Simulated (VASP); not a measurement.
Method: PBE GGA, VASP's PBE PAW potentials (set 64) (plane waves; VASP).

VASP input:

File POSCAR:
```
SrCl2
1
    0.0000000000     3.5672900000     3.5672900000
    3.5672900000     0.0000000000     3.5672900000
    3.5672900000     3.5672900000     0.0000000000
Sr Cl
1 2
Direct
  0.0000000000   0.0000000000   0.0000000000
  0.7500000000   0.7500000000   0.7500000000
  0.2500000000   0.2500000000   0.2500000000
```

KPOINTS:
```
Regular mesh
0
Gamma
  6 6 6
```

INCAR:
```
SYSTEM = SrCl2
PREC = Accurate
ENCUT = 300
EDIFF = 1E-6
NELM = 100
ALGO = Normal
LREAL = .FALSE.
LASPH = .TRUE.
ISMEAR = 0
SIGMA = 0.01
GGA = PE
LMAXMIX = 4
LWAVE = .FALSE.
LCHARG = .FALSE.
ISIF = 2
```

POTCAR, in this order: Sr_sv Cl (PBE.64 set). Program: vasp_std.

What VASP printed:

### OUTCAR
```
 ion  position               nearest neighbor table
   1  0.000  0.000  0.000-   2 3.09   2 3.09   2 3.09   2 3.09   3 3.09   3 3.09   3 3.09   3 3.09
  LATTYP: Found a face centered cubic cell.
 ALAT       =     7.1345800000
 Subroutine PRICEL returns:
 Original cell was already a primitive cell.
 Subroutine GETGRP returns: Found 48 space group operations
The static configuration has the point symmetry O_h .
The dynamic configuration has the point symmetry O_h .
 Subroutine INISYM returns: Found 48 space group operations
 Subroutine IBZKPT returns following result:
 Found     16 irreducible k-points:

 Following reciprocal coordinates:
            Coordinates               Weight
  0.000000  0.000000  0.000000      1.000000
  0.166667  0.000000  0.000000      8.000000
  0.333333  0.000000  0.000000      8.000000
  0.500000  0.000000  0.000000      4.000000
  0.166667  0.166667  0.000000      6.000000
  0.333333  0.166667  0.000000     24.000000
  0.500000  0.166667  0.000000     24.000000
 -0.333333  0.166667  0.000000     24.000000
 -0.166667  0.166667  0.000000     12.000000
  0.333333  0.333333  0.000000      6.000000
  0.500000  0.333333  0.000000     24.000000
 -0.333333  0.333333  0.000000     12.000000
  0.500000  0.500000  0.000000      3.000000
  0.500000  0.333333  0.166667     24.000000
 -0.333333  0.333333  0.166667     24.000000
 -0.333333  0.500000  0.166667     12.000000
   k-points           NKPTS =     16   k-points in BZ     NKDIM =     16   number of bands    NBANDS=     16
   number of dos      NEDOS =    301   number of ions     NIONS =      3
   total plane-waves  NPLWV =  21952
   dimension x,y,z NGX =    28 NGY =   28 NGZ =   28
   dimension x,y,z NGXF=    56 NGYF=   56 NGZF=   56
   ions per type =               1   2
   PREC   = accura    normal or accurate (medium, high low for compatibility)
   ISTART =      0    job   : 0-new  1-cont  2-samecut
   ICHARG =      2    charge: 1-file 2-atom 10-const
   ISPIN  =      1    spin polarized calculation?
   LNONCOLLINEAR =      F non collinear calculations
   LSORBIT =      F    spin-orbit coupling
   INIWAV =      1    electr: 0-lowe 1-rand  2-diag
   ENCUT  =  300.0 eV  22.05 Ry    4.70 a.u.   7.12  7.12  7.12*2*pi/ulx,y,z
   NELM   =    100;   NELMIN=  2; NELMDL= -5     # of ELM steps
   EDIFF  = 0.1E-05   stopping-criterion for ELM
   LREAL  =      F    real-space projection
   NLSPLINE    = F    spline interpolate recip. space projectors
   LMAXMIX     =    4 max onsite mixed and CHGCAR
   VOSKOWN=      0    Vosko Wilk Nusair interpolation
   EDIFFG = 0.1E-04   stopping-criterion for IOM
   NSW    =      0    number of steps for IOM
   NBLOCK =      1;   KBLOCK =      1    inner block; outer block
   IBRION =     -1    ionic relax: 0-MD 1-quasi-New 2-CG
   NFREE  =      0    steps in history (QN), initial steepest desc. (CG)
   ISIF   =      2    stress and relaxation
   ISYM   =      2    0-nonsym 1-usesym 2-fastsym
   TEIN   =    0.0    initial temperature
   TEBEG  =    0.0;   TEEND  =   0.0 temperature during run
   SMASS  =  -3.00    Nose mass-parameter (am)
   PSTRESS=    0.0 pullay stress
   NELECT =      24.0000    total number of electrons
   EFERMI =   0.00;   METHOD = LEGACY
   ISMEAR =     0;   SIGMA  =   0.01  broadening in eV -4-tet -1-fermi 0-gaus
   IALGO  =     38    algorithm
   LDIAG  =      T    sub-space diagonalisation (order eigenvalues)
   IMIX   =      4    mixing-type and parameters
     AMIX     =   0.40;   BMIX     =  1.00
     AMIX_MAG =   1.60;   BMIX_MAG =  1.00
     AMIN     =   0.10
   GGA     = PE    functional components
   VOSKOWN =     0    Vosko Wilk Nusair interpolation
   LHFCALC =     F    Hartree Fock is set to
   LHFONE  =     F    Hartree Fock one center treatment
...
```

OSZICAR:
```
       N       E                     dE             d eps       ncg     rms          rms(c)
DAV:   1     0.116136793912E+03    0.11614E+03   -0.86919E+03   512   0.869E+02
DAV:   2    -0.637054088471E+01   -0.12251E+03   -0.11812E+03   680   0.211E+02
DAV:   3    -0.129613225416E+02   -0.65908E+01   -0.65859E+01   752   0.525E+01
DAV:   4    -0.130816603821E+02   -0.12034E+00   -0.12031E+00   824   0.609E+00
DAV:   5    -0.130847304381E+02   -0.30701E-02   -0.30700E-02   752   0.675E-01    0.113E+01
DAV:   6    -0.127586150962E+02    0.32612E+00   -0.88426E-01   680   0.519E+00    0.751E+00
DAV:   7    -0.127657271343E+02   -0.71120E-02   -0.44780E-01   760   0.393E+00    0.219E+00
DAV:   8    -0.127738956703E+02   -0.81685E-02   -0.58342E-02   640   0.142E+00    0.298E-01
DAV:   9    -0.127755477717E+02   -0.16521E-02   -0.30517E-03   760   0.314E-01    0.109E-01
DAV:  10    -0.127768006022E+02   -0.12528E-02   -0.10664E-03   592   0.208E-01    0.311E-02
DAV:  11    -0.127768875256E+02   -0.86923E-04   -0.97699E-05   760   0.570E-02    0.371E-02
DAV:  12    -0.127768986273E+02   -0.11102E-04   -0.10758E-05   600   0.188E-02    0.136E-02
DAV:  13    -0.127769017037E+02   -0.30764E-05   -0.10964E-05   664   0.169E-02    0.299E-03
DAV:  14    -0.127769016106E+02    0.93093E-07   -0.34187E-07   584   0.391E-03
   1 F= -.12776902E+02 E0= -.12776902E+02  d E =-.633353E-64
```

### OUTCAR
```
------------------------ aborting loop because EDIFF is reached ----------------------------------------
  FORCE on cell =-STRESS in cart. coord.  units (eV):
  Direction    XX          YY          ZZ          XY          YZ          ZX
  --------------------------------------------------------------------------------------
  Total       -0.8020527     -0.8020527     -0.8020527      0.0000000      0.0000000      0.0000000
  in kB      -14.1536427    -14.1536427    -14.1536427      0.0000000      0.0000000      0.0000000
  external PRESSURE =     -14.1536427 kB  Pullay stress =       0.0000000 kB
  volume of cell :       90.79
      direct lattice vectors                 reciprocal lattice vectors
     0.000000000  3.567290000  3.567290000    -0.140162420  0.140162420  0.140162420
     3.567290000  0.000000000  3.567290000     0.140162420 -0.140162420  0.140162420
     3.567290000  3.567290000  0.000000000     0.140162420  0.140162420 -0.140162420
 POSITION                                       TOTAL-FORCE (eV/Angst)
 -----------------------------------------------------------------------------------
      0.00000      0.00000      0.00000         0.000000      0.000000     -0.000000
      5.35093      5.35093      5.35093        -0.000000     -0.000000     -0.000000
      1.78364      1.78364      1.78364         0.000000      0.000000      0.000000
 -----------------------------------------------------------------------------------
    total drift:                               -0.000000     -0.000000      0.000000
  FREE ENERGIE OF THE ION-ELECTRON SYSTEM (eV)
  ---------------------------------------------------
  free  energy   TOTEN  =       -12.7769016106 eV

  energy  without entropy=      -12.7769016106  energy(sigma->0) =      -12.77690161
```
(Selected blocks of OUTCAR.)

At this cut-off the stress carries a Pulay error, which pulls relaxed volumes low.

The structure is the fluorite form from a computed database's SrCl2 entry, with its cell scaled, so the pressure isn't that of the equilibrium cell; how it stands against other phases isn't given here. The cell was not relaxed at this level.
